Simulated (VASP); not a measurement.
Here is a VASP 6.6.1 calculation.

INCAR

```
SYSTEM = Cu5C2
  PREC = Accurate
  ENCUT = 520
  EDIFF = 1E-6
  ISMEAR = -1
  SIGMA = 0.05
  LREAL = .False.
  LASPH = .True.
  NELM = 100
  ALGO = Normal
  ISIF = 2
  LWAVE = .False.
  LCHARG = .False.
  GGA = PE
  IVDW = 12
```

The input KPOINTS:

```
regular mesh
0
Gamma
  12 12 1
  0 0 0
```

Contents of POSCAR:

```
Cu5C2
1.0
    2.5560000000      0.0000000000      0.0000000000
   -1.2780000000      2.2135609321      0.0000000000
    0.0000000000      0.0000000000     25.3480000000
Cu C
5 2
Direct
    0.0000000000      0.0000000000      0.2564304876
    0.3333333333      0.6666666667      0.3387643996
    0.6666666667      0.3333333333      0.4210983115
    0.0000000000      0.0000000000      0.5034322234
    0.3333333333      0.6666666667      0.5857661354
    0.3333333333      0.6666666667      0.7435695124
    0.6666666667      0.3333333333      0.7435695124
```

Potentials or basis: VASP PAW PBE potentials, release 64 (Cu, C).

Command:

```bash
$ cat potpaw_PBE.64/Cu/POTCAR potpaw_PBE.64/C/POTCAR > POTCAR
$ mpirun -np 1 vasp_std > vasp.out
```

Task: What does it give for the largest force?

Result: 0.163 eV/Å.

Task: Predict the dispersion energy per atom.

Result: -0.369 eV.

Forces in eV/Å, atoms in the order of the input:
```
Cu   0.000  0.000  0.163
Cu   0.000  0.000  0.101
Cu   0.000  0.000  0.004
Cu   0.000  0.000 -0.089
Cu   0.000  0.000 -0.096
C    0.000  0.000 -0.043
C    0.000  0.000 -0.041
```

The PBE+D3(BJ) single point behind this (7 atoms in its input) took 3.1 min (wall time) on one MPI rank of Intel Xeon Platinum 8488C (Sapphire Rapids). The host was shared, so the time is rough.
